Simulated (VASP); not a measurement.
Calculation: PBE GGA, VASP's PBE PAW potentials (set 64) (plane waves; VASP).

VASP input:

File POSCAR:
```
Mg2Sn
1
    0.0000000000     3.4053753759     3.4053753759
    3.4053753759     0.0000000000     3.4053753759
    3.4053753759     3.4053753759     0.0000000000
Mg Sn
2 1
Direct
  0.2500000000   0.2500000000   0.2500000000
  0.7500000000   0.7500000000   0.7500000000
  1.0000000000   0.0000000000   0.0000000000
```

### INCAR
```
SYSTEM = Mg2Sn
PREC = Accurate
ENCUT = 400
EDIFF = 1E-7
NELM = 100
ALGO = Normal
LREAL = .FALSE.
LASPH = .TRUE.
ISMEAR = -5
GGA = PE
LMAXMIX = 4
LWAVE = .FALSE.
LCHARG = .TRUE.
LORBIT = 11
NEDOS = 601
ISIF = 2
```

KPOINTS:
```
Automatic mesh
0
Gamma
9 9 9
0 0 0
```

POTCAR, in this order: Mg Sn_d (PBE.64 set). Program: vasp_std.

What VASP printed:

File OUTCAR:
```
 ion  position               nearest neighbor table
   1  0.250  0.250  0.250-   3 2.95   3 2.95   3 2.95   3 2.95   2 3.41   2 3.41   2 3.41   2 3.41
                             2 3.41   2 3.41
   2  0.750  0.750  0.750-   3 2.95   3 2.95   3 2.95   3 2.95   1 3.41   1 3.41   1 3.41   1 3.41
                             1 3.41   1 3.41
   3  0.000  0.000  0.000-   2 2.95   2 2.95   2 2.95   1 2.95   1 2.95   1 2.95   2 2.95   1 2.95
  LATTYP: Found a face centered cubic cell.
 ALAT       =     6.8107507518
 Subroutine PRICEL returns:
 Original cell was already a primitive cell.
 Subroutine GETGRP returns: Found 48 space group operations
The static configuration has the point symmetry O_h .
The dynamic configuration has the point symmetry O_h .
 Subroutine INISYM returns: Found 48 space group operations
 Subroutine IBZKPT returns following result:
 Found     35 irreducible k-points:

 Following reciprocal coordinates:
            Coordinates               Weight
  0.000000  0.000000  0.000000      1.000000
  0.111111  0.000000  0.000000      8.000000
  0.222222  0.000000  0.000000      8.000000
  0.333333  0.000000  0.000000      8.000000
  0.444444  0.000000  0.000000      8.000000
  0.111111  0.111111  0.000000      6.000000
  0.222222  0.111111  0.000000     24.000000
  0.333333  0.111111  0.000000     24.000000
  0.444444  0.111111  0.000000     24.000000
 -0.444444  0.111111  0.000000     24.000000
 -0.333333  0.111111  0.000000     24.000000
 -0.222222  0.111111  0.000000     24.000000
 -0.111111  0.111111  0.000000     12.000000
  0.222222  0.222222  0.000000      6.000000
  0.333333  0.222222  0.000000     24.000000
  0.444444  0.222222  0.000000     24.000000
 -0.444444  0.222222  0.000000     24.000000
 -0.333333  0.222222  0.000000     24.000000
 -0.222222  0.222222  0.000000     12.000000
  0.333333  0.333333  0.000000      6.000000
  0.444444  0.333333  0.000000     24.000000
 -0.444444  0.333333  0.000000     24.000000
 -0.333333  0.333333  0.000000     12.000000
  0.444444  0.444444  0.000000      6.000000
 -0.444444  0.444444  0.000000     12.000000
  0.333333  0.222222  0.111111     24.000000
  0.444444  0.222222  0.111111     48.000000
 -0.444444  0.222222  0.111111     48.000000
  0.444444  0.333333  0.111111     24.000000
 -0.444444  0.333333  0.111111     48.000000
 -0.333333  0.333333  0.111111     48.000000
 -0.222222  0.333333  0.111111     24.000000
 -0.444444  0.444444  0.111111     24.000000
 -0.333333  0.444444  0.111111     24.000000
 -0.333333  0.444444  0.222222     24.000000
   k-points           NKPTS =     35   k-points in BZ     NKDIM =     35   number of bands    NBANDS=     13
   number of dos      NEDOS =    601   number of ions     NIONS =      3
   total plane-waves  NPLWV =  32768
   dimension x,y,z NGX =    32 NGY =   32 NGZ =   32
   dimension x,y,z NGXF=    64 NGYF=   64 NGZF=   64
   ions per type =               2   1
   PREC   = accura    normal or accurate (medium, high low for compatibility)
   ISTART =      0    job   : 0-new  1-cont  2-samecut
   ICHARG =      2    charge: 1-file 2-atom 10-const
   ISPIN  =      1    spin polarized calculation?
   LNONCOLLINEAR =      F non collinear calculations
   LSORBIT =      F    spin-orbit coupling
   INIWAV =      1    electr: 0-lowe 1-rand  2-diag
   ENCUT  =  400.0 eV  29.40 Ry    5.42 a.u.   7.85  7.85  7.85*2*pi/ulx,y,z
   NELM   =    100;   NELMIN=  2; NELMDL= -5     # of ELM steps
   EDIFF  = 0.1E-06   stopping-criterion for ELM
   LREAL  =      F    real-space projection
   NLSPLINE    = F    spline interpolate recip. space projectors
   LMAXMIX     =    4 max onsite mixed and CHGCAR
   VOSKOWN=      0    Vosko Wilk Nusair interpolation
   EDIFFG = 0.1E-05   stopping-criterion for IOM
...
```

### OSZICAR
```
       N       E                     dE             d eps       ncg     rms          rms(c)
DAV:   1     0.790771446428E+02    0.79077E+02   -0.75838E+03   923   0.121E+03
DAV:   2    -0.182949820226E+01   -0.80907E+02   -0.79629E+02   955   0.269E+02
DAV:   3    -0.758493634047E+01   -0.57554E+01   -0.57243E+01  1170   0.766E+01
DAV:   4    -0.772309061453E+01   -0.13815E+00   -0.13813E+00  1096   0.131E+01
DAV:   5    -0.772800424834E+01   -0.49136E-02   -0.49136E-02  1277   0.215E+00    0.318E+00
DAV:   6    -0.749172914259E+01    0.23628E+00   -0.27174E-01  1080   0.227E+00    0.179E+00
DAV:   7    -0.742978106552E+01    0.61948E-01   -0.22032E-01  1110   0.312E+00    0.471E-01
DAV:   8    -0.743107064222E+01   -0.12896E-02   -0.15314E-02  1065   0.166E+00    0.164E-01
DAV:   9    -0.743132830313E+01   -0.25766E-03   -0.10006E-03  1135   0.461E-01    0.303E-02
DAV:  10    -0.743130544776E+01    0.22855E-04   -0.72008E-05  1001   0.643E-02    0.125E-02
DAV:  11    -0.743131015568E+01   -0.47079E-05   -0.26851E-05  1018   0.413E-02    0.552E-03
DAV:  12    -0.743131070340E+01   -0.54772E-06   -0.10573E-06  1181   0.159E-02    0.177E-03
DAV:  13    -0.743131177557E+01   -0.10722E-05   -0.27969E-07  1014   0.603E-03    0.217E-04
DAV:  14    -0.743131174696E+01    0.28612E-07   -0.51828E-09   595   0.674E-04
   1 F= -.74313117E+01 E0= -.74313117E+01  d E =0.000000E+00
```

**OUTCAR**
```
------------------------ aborting loop because EDIFF is reached ----------------------------------------
  FORCE on cell =-STRESS in cart. coord.  units (eV):
  Direction    XX          YY          ZZ          XY          YZ          ZX
  --------------------------------------------------------------------------------------
  Total       -0.0411381     -0.0411381     -0.0411381      0.0000000      0.0000000     -0.0000000
  in kB       -0.8345074     -0.8345074     -0.8345074      0.0000000      0.0000000     -0.0000000
  external PRESSURE =      -0.8345074 kB  Pullay stress =       0.0000000 kB
  volume of cell :       78.98
      direct lattice vectors                 reciprocal lattice vectors
     0.000000000  3.405375376  3.405375376    -0.146826692  0.146826692  0.146826692
     3.405375376  0.000000000  3.405375376     0.146826692 -0.146826692  0.146826692
     3.405375376  3.405375376  0.000000000     0.146826692  0.146826692 -0.146826692
  FREE ENERGIE OF THE ION-ELECTRON SYSTEM (eV)
  ---------------------------------------------------
  free  energy   TOTEN  =        -7.4313117470 eV

  energy  without entropy=       -7.4313117470  energy(sigma->0) =       -7.43131175

 total charge

# of ion       s       p       d       tot
------------------------------------------
    1        0.181   0.123   0.018   0.322
    2        0.181   0.123   0.018   0.322
    3        1.131   1.410   9.921  12.462
--------------------------------------------------
tot          1.494   1.655   9.956  13.105
```
(Selected blocks of OUTCAR.)

For a metal the tetrahedron method with Blöchl corrections gives inexact stress and forces.

The compound is Mg2Sn in the antifluorite structure. It was relaxed first.
